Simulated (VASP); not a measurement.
Level of theory: LDA (Ceperley-Alder, Perdew-Zunger), VASP's LDA PAW potentials (set 64) (plane waves; VASP 6.6.1).

Input for VASP

### KPOINTS
```
k-points along high-symmetry lines
10
Line-mode
Reciprocal
  0.000000   0.000000   0.000000 ! GAMMA
  0.500000  -0.000000   0.000000 ! M

  0.500000  -0.000000   0.000000 ! M
  0.333333   0.333333   0.000000 ! K

  0.333333   0.333333   0.000000 ! K
  0.000000   0.000000   0.000000 ! GAMMA

  0.000000   0.000000   0.000000 ! GAMMA
  0.000000   0.000000   0.500000 ! A

  0.000000   0.000000   0.500000 ! A
  0.500000  -0.000000   0.500000 ! L

  0.500000  -0.000000   0.500000 ! L
  0.333333   0.333333   0.500000 ! H

  0.333333   0.333333   0.500000 ! H
  0.000000   0.000000   0.500000 ! A

  0.500000  -0.000000   0.500000 ! L
  0.500000  -0.000000   0.000000 ! M

  0.333333   0.333333   0.500000 ! H
  0.333333   0.333333   0.000000 ! K
```

**INCAR**
```
SYSTEM = CdI2
PREC = Accurate
ENCUT = 520
EDIFF = 1E-7
NELM = 100
ALGO = Normal
LREAL = .FALSE.
LASPH = .TRUE.
ISMEAR = 0
SIGMA = 0.05
LMAXMIX = 4
LWAVE = .FALSE.
LCHARG = .FALSE.
LORBIT = 11
ICHARG = 11
```

### POSCAR
```
CdI2
4.1787970
  0.4999999258  -0.8660253412   0.0000000000
  0.4999999258   0.8660253412   0.0000000000
  0.0000000000   0.0000000000   1.6023726196
Cd I
1 2
direct
  0.0000000000   0.0000000000   0.0000000000
  0.3333330000   0.6666670000   0.2523038134
  0.6666670000   0.3333330000   0.7476961866
```

POTCAR, in this order: Cd I (LDA.64 set). Program: vasp_std. Read from the step before: CHGCAR.

What VASP printed:

### OSZICAR
```
       N       E                     dE             d eps       ncg     rms          rms(c)
DAV:   1     0.165067873864E+03    0.16507E+03   -0.11908E+04  3068   0.132E+03
DAV:   2     0.260831351678E+01   -0.16246E+03   -0.15956E+03  3757   0.289E+02
DAV:   3    -0.639466165845E+01   -0.90030E+01   -0.89844E+01  3537   0.683E+01
DAV:   4    -0.653101441393E+01   -0.13635E+00   -0.13633E+00  4591   0.786E+00
DAV:   5    -0.653179785792E+01   -0.78344E-03   -0.78339E-03  3729   0.538E-01
DAV:   6    -0.653182347786E+01   -0.25620E-04   -0.25620E-04  4655   0.637E-02
DAV:   7    -0.653182427712E+01   -0.79925E-06   -0.79925E-06  3775   0.585E-03
DAV:   8    -0.653182432030E+01   -0.43182E-07   -0.43157E-07  3317   0.940E-04
   1 F= -.65318243E+01 E0= -.65318243E+01  d E =-.163957E-11
```

**OUTCAR**
```
 val. band max:        2.4081209822   @ k =   0.0000   0.0000   0.5000

 cond. band min:       4.6407480666   @ k =   0.5000   0.0000   0.3889



 k-point     1 :       0.0000    0.0000    0.0000
  band No.  band energies     occupation
      1     -10.0391      2.00000
      2      -9.2015      2.00000
      3      -5.3195      2.00000
      4      -5.3195      2.00000
      5      -5.1922      2.00000
      6      -5.0851      2.00000
      7      -5.0851      2.00000
      8      -1.6845      2.00000
      9       2.0561      2.00000
     10       2.0561      2.00000
     11       2.2208      2.00000
     12       2.2208      2.00000
     13       2.2884      2.00000
     14       4.7798      0.00000
     15       6.6270      0.00000
     16       8.6166      0.00000
     17       8.6166      0.00000

 k-point     2 :       0.0556    0.0000    0.0000
  band No.  band energies     occupation
      1     -10.0215      2.00000
      2      -9.1992      2.00000
      3      -5.3165      2.00000
      4      -5.3106      2.00000
      5      -5.1880      2.00000
      6      -5.0862      2.00000
      7      -5.0848      2.00000
      8      -1.6674      2.00000
      9       1.8029      2.00000
     10       1.9490      2.00000
     11       2.1145      2.00000
     12       2.2828      2.00000
     13       2.3340      2.00000
     14       4.9563      0.00000
     15       6.7755      0.00000
     16       8.4389      0.00000
     17       8.6661      0.00000

 k-point     3 :       0.1111    0.0000    0.0000
  band No.  band energies     occupation
      1      -9.9699      2.00000
      2      -9.1928      2.00000
      3      -5.3082      2.00000
      4      -5.2853      2.00000
      5      -5.1758      2.00000
      6      -5.0890      2.00000
      7      -5.0835      2.00000
      8      -1.6180      2.00000
      9       1.3027      2.00000
     10       1.7568      2.00000
     11       1.8290      2.00000
     12       2.3428      2.00000
...
```

The density is held fixed in this step, so its total energy and stress have no physical meaning. Unless said otherwise, spin-orbit coupling is left out, though it shifts the bands of the heavy elements here.

The compound is CdI2 in the 1T layered structure. It was relaxed first, which changed the volume by -5 %.
